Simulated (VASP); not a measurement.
# NdCd3 (Pm-3m) in VASP: single point with PBEsol

Aim: the single point of NdCd3 with PBEsol.

Everything below comes from runs of VASP 6.6.1. Logs are shortened: lines on timing, memory, paths and dates and some standing lists are left out, and cuts for length are marked.

**1. Starting point**

It takes space group Pm-3m (No. 221, cubic). The conventional cell has a = 4.516 Å, b = 4.516 Å, c = 4.516 Å, α = 90.00°, β = 90.00°, γ = 90.00°. Nd (site symmetry m-3m) is surrounded by 12 Cd at 3.19 Å. Cd (site symmetry 4/mmm) is surrounded by 4 Nd at 3.19 Å and 8 Cd at 3.19 Å.

The cell comes from a database or a generator and needn't be the stable form of this composition.

**2. Single point, PBEsol, collinear spin, typed start**

INCAR reads:

```
SYSTEM = NdCd3
  PREC = Accurate
  ENCUT = 520
  EDIFF = 1E-7
  ISMEAR = 0
  SIGMA = 0.05
  LREAL = .FALSE.
  LASPH = .TRUE.
  NELM = 150
  ALGO = Fast
  ISIF = 2
  LWAVE = .FALSE.
  LCHARG = .FALSE.
  ISPIN = 2
  MAGMOM = 3 0 0 0
  LORBIT = 11
  LMAXMIX = 6
  GGA = PS
  NBANDS = 37
```

KPOINTS reads:

```
Automatic mesh
0
G
  8 8 8
  0 0 0
```

POSCAR reads:

```
NdCd3
1.0
    4.5163193468      0.0000000000      0.0000000000
    0.0000000000      4.5163193468      0.0000000000
    0.0000000000      0.0000000000      4.5163193468
Nd Cd
1 3
Direct
    0.0000000000      0.0000000000      0.0000000000
    0.0000000000      0.5000000000      0.5000000000
    0.5000000000      0.5000000000      0.0000000000
    0.5000000000      0.0000000000      0.5000000000
```

Potentials or basis: VASP PAW PBE potentials, release 64 (Nd, Cd).

The run is started by

```
$ cat potpaw_PBE.64/Nd/POTCAR potpaw_PBE.64/Cd/POTCAR > POTCAR
$ mpirun -np 1 vasp_std > vasp.out
```

OUTCAR:

```text
SYSTEM = NdCd3
   PREC = Accurate
   ENCUT = 520
   EDIFF = 1E-7
   ISMEAR = 0
   LREAL = .FALSE.
   LASPH = .TRUE.
   NELM = 150
   ISIF = 2
   ISPIN = 2
   LORBIT = 11
   GGA = PS

 ion  position               nearest neighbor table
   1  0.000  0.000  0.000-   2 3.19   3 3.19   4 3.19   2 3.19   4 3.19   2 3.19   3 3.19   2 3.19
                             3 3.19   4 3.19   4 3.19   3 3.19
   2  0.000  0.500  0.500-   1 3.19   3 3.19   4 3.19   1 3.19   3 3.19   1 3.19   4 3.19   1 3.19
                             3 3.19   4 3.19   3 3.19   4 3.19
   3  0.500  0.500  0.000-   1 3.19   2 3.19   4 3.19   2 3.19   4 3.19   1 3.19   4 3.19   4 3.19
                             1 3.19   2 3.19   2 3.19   1 3.19
   4  0.500  0.000  0.500-   1 3.19   2 3.19   3 3.19   1 3.19   3 3.19   2 3.19   3 3.19   3 3.19
                             1 3.19   2 3.19   1 3.19   2 3.19

  LATTYP: Found a simple cubic cell.
 ALAT       =     4.5163193468

  Lattice vectors:

 A1 = (   4.5163193468,   0.0000000000,   0.0000000000)
 A2 = (   0.0000000000,   4.5163193468,   0.0000000000)
 A3 = (   0.0000000000,   0.0000000000,   4.5163193468)

Analysis of symmetry for initial positions (statically):
=====================================================================
 Subroutine PRICEL returns:
 Original cell was already a primitive cell.

 Routine SETGRP: Setting up the symmetry group for a
 simple cubic supercell.

 Subroutine GETGRP returns: Found 48 space group operations
 (whereof 48 operations were pure point group operations)
 out of a pool of 48 trial point group operations.

The static configuration has the point symmetry O_h .

Analysis of symmetry for dynamics (positions and initial velocities):
=====================================================================
 Subroutine PRICEL returns:
 Original cell was already a primitive cell.

 Routine SETGRP: Setting up the symmetry group for a
 simple cubic supercell.

 Subroutine GETGRP returns: Found 48 space group operations
 (whereof 48 operations were pure point group operations)
 out of a pool of 48 trial point group operations.

The dynamic configuration has the point symmetry O_h .

Analysis of structural, dynamic, and magnetic symmetry:
=====================================================================
 Subroutine PRICEL returns:
 Original cell was already a primitive cell.

 Routine SETGRP: Setting up the symmetry group for a
 simple cubic supercell.

 Subroutine GETGRP returns: Found 48 space group operations
 (whereof 48 operations were pure point group operations)
 out of a pool of 48 trial point group operations.

The overall configuration has the point symmetry O_h .

 Subroutine INISYM returns: Found 48 space group operations
 (whereof 48 operations are pure point group operations),
 and found     1 'primitive' translations

----------------------------------------------------------------------------------------

                                     Primitive cell

  volume of cell :      92.1200

  direct lattice vectors                    reciprocal lattice vectors
     4.516319347  0.000000000  0.000000000     0.221419241  0.000000000  0.000000000
     0.000000000  4.516319347  0.000000000     0.000000000  0.221419241  0.000000000
     0.000000000  0.000000000  4.516319347     0.000000000  0.000000000  0.221419241

  length of vectors
     4.516319347  4.516319347  4.516319347     0.221419241  0.221419241  0.221419241

  position of ions in fractional coordinates (direct lattice)
     0.000000000  0.000000000  0.000000000
     0.000000000  0.500000000  0.500000000
     0.500000000  0.500000000  0.000000000
     0.500000000  0.000000000  0.500000000

  ion indices of the primitive-cell ions
   primitive index   ion index
                 1           1
                 2           2
                 3           3
                 4           4

----------------------------------------------------------------------------------------

 KPOINTS: Automatic mesh

Automatic generation of k-mesh.
 Grid dimensions read from file:
 generate k-points for:    8    8    8

 Generating k-lattice:

  Cartesian coordinates                     Fractional coordinates (reciprocal lattice)
     0.027677405  0.000000000  0.000000000     0.125000000  0.000000000  0.000000000
     0.000000000  0.027677405  0.000000000     0.000000000  0.125000000  0.000000000
     0.000000000  0.000000000  0.027677405     0.000000000  0.000000000  0.125000000

  Length of vectors
     0.027677405  0.027677405  0.027677405

  Shift w.r.t. Gamma in fractional coordinates (k-lattice)
     0.000000000  0.000000000  0.000000000

 Subroutine IBZKPT returns following result:
 ===========================================

 Found     35 irreducible k-points:

 Following reciprocal coordinates:
            Coordinates               Weight
  0.000000  0.000000  0.000000      1.000000
  0.125000  0.000000  0.000000      6.000000
  0.250000  0.000000  0.000000      6.000000
  0.375000  0.000000  0.000000      6.000000
  0.500000  0.000000  0.000000      3.000000
  0.125000  0.125000  0.000000     12.000000
[... 16 lines left out ...]
  0.375000  0.375000  0.125000     24.000000
  0.500000  0.375000  0.125000     24.000000
 [... further k-points ...]
   k-points           NKPTS =     35   k-points in BZ     NKDIM =     35   number of bands    NBANDS=     37
   number of dos      NEDOS =    301   number of ions     NIONS =      4
   total plane-waves  NPLWV =  46656
   dimension x,y,z NGX =    36 NGY =   36 NGZ =   36
   dimension x,y,z NGXF=    72 NGYF=   72 NGZF=   72
   ions per type =               1   3
   NGX,Y,Z   is equivalent  to a cutoff of  13.25, 13.25, 13.25 a.u.
   NGXF,Y,Z  is equivalent  to a cutoff of  26.50, 26.50, 26.50 a.u.
 SYSTEM =  NdCd3
   PREC   = accura    normal or accurate (medium, high low for compatibility)
   ISTART =      0    job   : 0-new  1-cont  2-samecut
   ICHARG =      2    charge: 1-file 2-atom 10-const
   ISPIN  =      2    spin polarized calculation?
   LNONCOLLINEAR =      F non collinear calculations
   LSORBIT =      F    spin-orbit coupling
   LASPH  =      T    aspherical Exc in radial PAW
   ENCUT  =  520.0 eV  38.22 Ry    6.18 a.u.   8.40  8.40  8.40*2*pi/ulx,y,z
   NELM   =    150;   NELMIN=  2; NELMDL= -5     # of ELM steps
   EDIFF  = 0.1E-06   stopping-criterion for ELM
   LREAL  =      F    real-space projection
   EDIFFG = 0.1E-05   stopping-criterion for IOM
   NSW    =      0    number of steps for IOM
   IBRION =     -1    ionic relax: 0-MD 1-quasi-New 2-CG
   NFREE  =      0    steps in history (QN), initial steepest desc. (CG)
   ISIF   =      2    stress and relaxation
   ISYM   =      2    0-nonsym 1-usesym 2-fastsym
   POTIM  = 0.5000    time-step for ionic-motion
   TEBEG  =    0.0;   TEEND  =   0.0 temperature during run
   PSTRESS=    0.0 pullay stress
   NELECT =      50.0000    total number of electrons
   NUPDOWN=      -1.0000    fix difference up-down
   EMIN   =  10.00;   EMAX   =-10.00  energy-range for DOS
   EFERMI =   0.00;   METHOD = LEGACY
   ISMEAR =     0;   SIGMA  =   0.05  broadening in eV -4-tet -1-fermi 0-gaus
   EFERMI_NEDOS =   21; number of points for ismear=-14 and -15
   IALGO  =     68    algorithm
   IMIX   =      4    mixing-type and parameters
     AMIX     =   0.40;   BMIX     =  1.00
     AMIX_MAG =   1.60;   BMIX_MAG =  1.00
  volume/ion in A,a.u.               =      23.03       155.41
  Fermi-wavevector in a.u.,A,eV,Ry     =   1.335407  2.523553 24.263417  1.783311
  Thomas-Fermi vector in A             =   2.464113
   LORBIT       =     11    0 simple, 1 ext, 2 COOP (PROOUT), +10 PAW based schemes
   GGA     = PS    functional components
   LHFCALC =     F    Hartree Fock is set to
   AEXX    =    0.0000 exact exchange contribution
   IVDW    =     0    specifies the selected vdW correction
   LEPSILON=     F    determine dielectric tensor
   LRPA    =     F    only Hartree local field effects (RPA)
 spin polarized calculation
 RMM-DIIS sequential band-by-band and
 Gauss-broadening in eV      SIGMA  =   0.05
  energy-cutoff  :      520.00
  volume of cell :       92.12
 maximum number of plane-waves:      2517
 NGX is ok and might be reduce to    36
   NGX = 17   NGY = 17   NGZ = 17

 number of electron      50.0000013 magnetization       4.2026752

 Free energy of the ion-electron system (eV)
  ---------------------------------------------------
  ext. energy  EPLUGINS =         0.00000000
  ---------------------------------------------------
  free energy    TOTEN  =       -11.11280858 eV

  energy without entropy =      -11.10524886  energy(sigma->0) =      -11.10902872

 E-fermi :   3.5009     XC(G=0): -11.1715

 val. band max:        3.4931480689   @ k =   0.5000   0.2500   0.2500
 cond. band min:       3.5037122828   @ k =   0.3750   0.2500   0.2500
 fundamental gap:      0.0105642139
 Fermi energy:         3.5009378401

 spin component 1

 k-point     1 :       0.0000    0.0000    0.0000
  band No.  band energies     occupation
      1     -33.7215      1.00000
      2     -14.9726      1.00000
      3     -14.9726      1.00000
      4     -14.9726      1.00000
      5      -5.6311      1.00000
      6      -5.6311      1.00000
[... 29 lines left out ...]
     36       8.9629      0.00000
     37       9.7233      0.00000

 k-point     2 :       0.1250    0.0000    0.0000
  band No.  band energies     occupation
      1     -33.7208      1.00000
      2     -14.9949      1.00000
      3     -14.9739      1.00000
      4     -14.9739      1.00000
      5      -5.6155      1.00000
      6      -5.5943      1.00000
[... 29 lines left out ...]
     36       8.1067      0.00000
     37       9.2274      0.00000
[... 838 lines left out ...]
     36       8.7161      0.00000
     37       9.6426      0.00000

 k-point    24 :       0.5000    0.3750    0.1250
  band No.  band energies     occupation
      1     -33.7141      1.00000
      2     -15.0903      1.00000
      3     -15.0711      1.00000
      4     -14.9983      1.00000
      5      -5.3437      1.00000
      6      -5.3129      1.00000
[... 29 lines left out ...]
     36       8.5428      0.00000
     37       9.3812      0.00000

 [... further k-points ...]

 spin component 2

 k-point     1 :       0.0000    0.0000    0.0000
  band No.  band energies     occupation
      1     -32.1398      1.00000
      2     -13.7389      1.00000
      3     -13.7389      1.00000
      4     -13.7389      1.00000
      5      -5.6151      1.00000
      6      -5.5951      1.00000
[... 29 lines left out ...]
     36       9.2903      0.00000
     37      10.2669      0.00000

 k-point     2 :       0.1250    0.0000    0.0000
  band No.  band energies     occupation
      1     -32.1391      1.00000
      2     -13.7653      1.00000
      3     -13.7408      1.00000
      4     -13.7408      1.00000
      5      -5.5805      1.00000
      6      -5.5788      1.00000
[... 29 lines left out ...]
     36       8.6712      0.00000
     37       9.5817      0.00000
[... 838 lines left out ...]
     36       9.4194      0.00000
     37       9.8887      0.00000

 k-point    24 :       0.5000    0.3750    0.1250
  band No.  band energies     occupation
      1     -32.1312      1.00000
      2     -13.8759      1.00000
      3     -13.8538      1.00000
      4     -13.7721      1.00000
      5      -5.3191      1.00000
      6      -5.2793      1.00000
[... 29 lines left out ...]
     36       9.1405      0.00000
     37      10.0968      0.00000

 [... further k-points ...]

------------------------ aborting loop because EDIFF is reached ----------------------------------------

  FORCE on cell =-STRESS in cart. coord.  units (eV):
  Direction    XX          YY          ZZ          XY          YZ          ZX
  --------------------------------------------------------------------------------------
  -------------------------------------------------------------------------------------
  Total        2.4645414      2.4645414      2.4645414     -0.0000000     -0.0000000      0.0000000
  in kB       42.8640072     42.8640072     42.8640072     -0.0000000     -0.0000000      0.0000000
  external PRESSURE =      42.8640072 kB  Pullay stress =       0.0000000 kB

 VOLUME and BASIS-vectors are now :
 -----------------------------------------------------------------------------
  energy-cutoff  :      520.00
  volume of cell :       92.12
      direct lattice vectors                 reciprocal lattice vectors
     4.516319347  0.000000000  0.000000000     0.221419241  0.000000000  0.000000000
     0.000000000  4.516319347  0.000000000     0.000000000  0.221419241  0.000000000
     0.000000000  0.000000000  4.516319347     0.000000000  0.000000000  0.221419241

 POSITION                                       TOTAL-FORCE (eV/Angst)
 -----------------------------------------------------------------------------------
      0.00000      0.00000      0.00000         0.000000      0.000000      0.000000
      0.00000      2.25816      2.25816         0.000000      0.000000      0.000000
      2.25816      2.25816      0.00000         0.000000      0.000000      0.000000
      2.25816      0.00000      2.25816         0.000000      0.000000      0.000000
 -----------------------------------------------------------------------------------
    total drift:                               -0.000000      0.000000      0.000000

  FREE ENERGIE OF THE ION-ELECTRON SYSTEM (eV)
  ---------------------------------------------------
  free  energy   TOTEN  =       -11.1128085758 eV

  energy  without entropy=      -11.1052488598  energy(sigma->0) =      -11.10902872

 total charge

# of ion       s       p       d       f       tot
--------------------------------------------------
    1        1.983   5.400   0.565   3.213  11.160
    2        0.611   0.302   9.462   0.000  10.375
    3        0.611   0.302   9.462   0.000  10.375
    4        0.611   0.302   9.462   0.000  10.375
--------------------------------------------------
tot          3.815   6.306  28.950   3.213  42.284

 magnetization (x)

# of ion       s       p       d       f       tot
--------------------------------------------------
    1       -0.009  -0.100   0.181   3.163   3.235
    2       -0.009   0.048   0.007   0.000   0.046
    3       -0.009   0.048   0.007   0.000   0.046
    4       -0.009   0.048   0.007   0.000   0.046
--------------------------------------------------
tot         -0.035   0.045   0.201   3.163   3.374
```

Wall time 9.6 min (1 thread of Intel Xeon 6975P-C (Granite Rapids), shared host); peak memory 0.38 GiB.

Results:

```yaml
Free_energy: -11.1128 eV
Pressure: 4.3 GPa
Band_gap_on_the_k_mesh: none (metal or under the smearing width)
Net_moment: 4.20 μB per cell
Site_moments: Nd +3.23; Cd +0.05 μB
Valence_electrons_inside_the_program's_atomic_spheres: Nd 11.16; Cd 10.38
```

Caveat: the magnetic or orbital state may not be the lowest; the PAW data sets were made with another functional, which shifts forces and pressure a little; spin-orbit coupling is left out, which moves the levels of the heavy elements; without U or exact exchange the f levels are misplaced, which can shift volumes. The state reached can hang on the start; a lower one may exist.
